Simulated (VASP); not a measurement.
Level of theory: PBEsol GGA, VASP's PBE PAW potentials (set 64) (plane waves; VASP).

A VASP calculation is set up with these files.

File KPOINTS:
```
Automatic mesh
0
Gamma
10 10 10
0 0 0
```

### POSCAR
```
P
1
    1.5828133401    -4.4308356642    -0.0000000000
    1.5828133401     4.4308356642     0.0000000000
    0.0000000000    -0.0000000000     3.2015278028
P
4
Direct
  0.1234637393   0.8765362607   0.0000390885
  0.3765362607   0.6234637393   0.5000390885
  0.6234637393   0.3765362607   0.4999609115
  0.8765362607   0.1234637393   0.9999609115
```

INCAR:
```
ALGO = Normal
EDIFF = 1E-6
EDIFFG = -0.02
ENCUT = 500
GGA = PS
IBRION = 2
ISIF = 3
ISMEAR = 1
LASPH = .True.
LCHARG = .False.
LREAL = .False.
LWAVE = .False.
NELM = 100
NSW = 40
PREC = Accurate
PSTRESS = 450
SIGMA = 0.1
SYSTEM = P
```

POTCAR, in this order: P (PBE.64 set). Program: vasp_std.

The run wrote:

File OUTCAR:
```
 ion  position               nearest neighbor table
   1  0.123  0.877  0.000-   4 2.19   3 2.25   3 2.25   3 2.25   3 2.25   4 2.74   4 2.74   2 2.76
                             2 2.76
   2  0.377  0.623  0.500-   3 2.19   4 2.25   4 2.25   4 2.25   4 2.25   3 2.74   3 2.74   1 2.76
                             1 2.76
   3  0.623  0.377  0.500-   2 2.19   1 2.25   1 2.25   1 2.25   1 2.25   2 2.74   2 2.74   4 2.76
                             4 2.76
   4  0.877  0.123  1.000-   1 2.19   2 2.25   2 2.25   2 2.25   2 2.25   1 2.74   1 2.74   3 2.76
                             3 2.76
  LATTYP: Found a base centered orthorhombic cell.
 ALAT       =     3.1656266802
 B/A-ratio  =     2.7993418756
 C/A-ratio  =     1.0113409212
 Subroutine PRICEL returns:
 Original cell was already a primitive cell.
 Subroutine GETGRP returns: Found  8 space group operations
The static configuration has the point symmetry C_2h.
 The point group associated with its full space group is D_2h.
The dynamic configuration has the point symmetry C_2h.
 Subroutine INISYM returns: Found  8 space group operations
 Subroutine IBZKPT returns following result:
 Found    186 irreducible k-points:

 Following reciprocal coordinates:
            Coordinates               Weight
  0.000000  0.000000  0.000000      1.000000
  0.100000  0.000000  0.000000      4.000000
  0.200000  0.000000  0.000000      4.000000
  0.300000  0.000000  0.000000      4.000000
  0.400000 -0.000000  0.000000      4.000000
  0.500000  0.000000  0.000000      2.000000
  0.100000  0.100000  0.000000      2.000000
  0.200000  0.100000  0.000000      4.000000
  0.300000  0.100000  0.000000      4.000000
  0.400000  0.100000  0.000000      4.000000
  0.500000  0.100000  0.000000      4.000000
 -0.400000  0.100000  0.000000      4.000000
 -0.300000  0.100000  0.000000      4.000000
 -0.200000  0.100000  0.000000      4.000000
 -0.100000  0.100000  0.000000      2.000000
  0.200000  0.200000  0.000000      2.000000
  0.300000  0.200000  0.000000      4.000000
  0.400000  0.200000  0.000000      4.000000
  0.500000  0.200000  0.000000      4.000000
 -0.400000  0.200000  0.000000      4.000000
 -0.300000  0.200000  0.000000      4.000000
 -0.200000  0.200000  0.000000      2.000000
  0.300000  0.300000  0.000000      2.000000
  0.400000  0.300000  0.000000      4.000000
  0.500000  0.300000  0.000000      4.000000
 -0.400000  0.300000  0.000000      4.000000
 -0.300000  0.300000  0.000000      2.000000
  0.400000  0.400000  0.000000      2.000000
  0.500000  0.400000  0.000000      4.000000
 -0.400000  0.400000  0.000000      2.000000
  0.500000  0.500000  0.000000      1.000000
  0.000000  0.000000  0.100000      2.000000
  0.100000  0.000000  0.100000      8.000000
  0.200000  0.000000  0.100000      8.000000
  0.300000  0.000000  0.100000      8.000000
  0.400000 -0.000000  0.100000      8.000000
  0.500000  0.000000  0.100000      4.000000
  0.100000  0.100000  0.100000      4.000000
  0.200000  0.100000  0.100000      8.000000
  0.300000  0.100000  0.100000      8.000000
   k-points           NKPTS =    186   k-points in BZ     NKDIM =    186   number of bands    NBANDS=     14
   number of dos      NEDOS =    301   number of ions     NIONS =      4
   total plane-waves  NPLWV =  31104
   dimension x,y,z NGX =    36 NGY =   36 NGZ =   24
   dimension x,y,z NGXF=    72 NGYF=   72 NGZF=   48
   ions per type =               4
   PREC   = accura    normal or accurate (medium, high low for compatibility)
   ISTART =      0    job   : 0-new  1-cont  2-samecut
   ICHARG =      2    charge: 1-file 2-atom 10-const
   ISPIN  =      1    spin polarized calculation?
...
```

OSZICAR:
```
       N       E                     dE             d eps       ncg     rms          rms(c)
DAV:   1     0.582123574935E+02    0.58212E+02   -0.91638E+03  5208   0.125E+03
DAV:   2    -0.179129415651E+02   -0.76125E+02   -0.74113E+02  6872   0.189E+02
DAV:   3    -0.209935037996E+02   -0.30806E+01   -0.30016E+01  6924   0.373E+01
DAV:   4    -0.210214929279E+02   -0.27989E-01   -0.27946E-01  6210   0.405E+00
DAV:   5    -0.210218863646E+02   -0.39344E-03   -0.39305E-03  6938   0.358E-01    0.142E+01
DAV:   6    -0.209272875648E+02    0.94599E-01   -0.67843E-02  6056   0.168E+00    0.846E+00
DAV:   7    -0.208868544202E+02    0.40433E-01   -0.55606E-02  6330   0.162E+00    0.278E-01
DAV:   8    -0.208866986841E+02    0.15574E-03   -0.19436E-03  6366   0.333E-01    0.180E-01
DAV:   9    -0.208866676026E+02    0.31082E-04   -0.24436E-04  6330   0.111E-01    0.664E-02
DAV:  10    -0.208866662931E+02    0.13094E-05   -0.46662E-06  6642   0.176E-02    0.219E-02
DAV:  11    -0.208866667036E+02   -0.41044E-06   -0.64843E-07  3918   0.636E-03
   1 F= -.82740688E+01 E0= -.82740628E+01  d E =-.827407E+01
       N       E                     dE             d eps       ncg     rms          rms(c)
DAV:   1    -0.209459827069E+02   -0.59316E-01   -0.56465E-02  6102   0.154E+00    0.200E-01
DAV:   2    -0.209452954683E+02    0.68724E-03   -0.22778E-03  6408   0.369E-01    0.125E-01
DAV:   3    -0.209449230565E+02    0.37241E-03   -0.66996E-04  6378   0.172E-01    0.185E-02
DAV:   4    -0.209449231299E+02   -0.73329E-07   -0.39279E-05  6246   0.464E-02    0.163E-02
DAV:   5    -0.209449211758E+02    0.19541E-05   -0.75729E-07  3642   0.649E-03    0.512E-03
DAV:   6    -0.209449206146E+02    0.56125E-06   -0.11065E-07  3186   0.272E-03
   2 F= -.82741947E+01 E0= -.82742574E+01  d E =-.125911E-03
       N       E                     dE             d eps       ncg     rms          rms(c)
DAV:   1    -0.209187714955E+02    0.26150E-01   -0.11926E-02  6114   0.707E-01    0.930E-02
DAV:   2    -0.209186261066E+02    0.14539E-03   -0.47948E-04  6366   0.170E-01    0.577E-02
DAV:   3    -0.209185482759E+02    0.77831E-04   -0.14431E-04  6366   0.802E-02    0.875E-03
DAV:   4    -0.209185491087E+02   -0.83284E-06   -0.82537E-06  6102   0.214E-02
   3 F= -.82745338E+01 E0= -.82745859E+01  d E =-.464941E-03
       N       E                     dE             d eps       ncg     rms          rms(c)
DAV:   1    -0.209120473788E+02    0.65009E-02   -0.14910E-02  5748   0.779E-01    0.733E-02
DAV:   2    -0.209120925098E+02   -0.45131E-04   -0.71785E-04  6312   0.216E-01    0.281E-02
DAV:   3    -0.209120871778E+02    0.53319E-05   -0.17298E-05  6636   0.292E-02    0.151E-02
DAV:   4    -0.209120867324E+02    0.44547E-06   -0.36542E-06  5664   0.134E-02
   4 F= -.82746870E+01 E0= -.82747419E+01  d E =-.153186E-03
```

OUTCAR:
```
------------------------ aborting loop because EDIFF is reached ----------------------------------------
  FORCE on cell =-STRESS in cart. coord.  units (eV):
  Direction    XX          YY          ZZ          XY          YZ          ZX
  --------------------------------------------------------------------------------------
  Total       12.6987445     12.6400823     12.6978221      0.0000000      0.0000000      0.0000000
  in kB      452.1843976    450.0955193    452.1515554      0.0000000      0.0000000      0.0000000
  external PRESSURE =       1.4771574 kB  Pullay stress =     450.0000000 kB
  volume of cell :       44.99
      direct lattice vectors                 reciprocal lattice vectors
     1.584840322 -4.441977627  0.000000000     0.315489197 -0.112562476  0.000000000
     1.584840322  4.441977627 -0.000000000     0.315489197  0.112562476 -0.000000000
     0.000000000  0.000000000  3.195684662     0.000000000  0.000000000  0.312921989
 POSITION                                       TOTAL-FORCE (eV/Angst)
 -----------------------------------------------------------------------------------
      1.58484      3.34757      0.00005         0.000000     -0.007665     -0.000429
      1.58484      1.09441      1.59789         0.000000      0.007665     -0.000429
      1.58484     -1.09441      1.59779         0.000000     -0.007665      0.000429
      1.58484     -3.34757      3.19563         0.000000      0.007665      0.000429
 -----------------------------------------------------------------------------------
    total drift:                                0.000000      0.000000      0.000000
  FREE ENERGIE OF THE ION-ELECTRON SYSTEM (eV)
  ---------------------------------------------------
  free  energy   TOTEN  =       -20.9120867324 eV

  energy  without entropy=      -20.9122515700  energy(sigma->0) =      -20.91214168
  enthalpy is  TOTEN    =        -8.2746869581 eV   P V=       12.6373997743

 reached required accuracy - stopping structural energy minimisation
```
(Selected blocks of OUTCAR.)

**CONTCAR**
```
P
   1.00000000000000
     1.5848403220059695   -4.4419776272682103    0.0000000000000000
     1.5848403220059695    4.4419776272682103   -0.0000000000000000
     0.0000000000000000    0.0000000000000000    3.1956846623631674
  P
     4
Direct
     0.1231895390818147    0.8768104609181853    0.0000162105392602
     0.3768104609181854    0.6231895390818147    0.5000162105392602
     0.6231895390818147    0.3768104609181854    0.4999837894607398
     0.8768104609181853    0.1231895390818147    0.9999837894607398
```

The material is phosphorus in a cell derived from the black structure. It is no longer black phosphorus: the layers have already collapsed in the starting cell, where each atom has five near neighbours (2.19 to 2.25 Å) instead of three. This run relaxes it under an external pressure of 45 GPa, where real phosphorus is simple cubic, so the cell is a hypothetical phase. Symmetry was kept, so distortions that lower it aren't found.
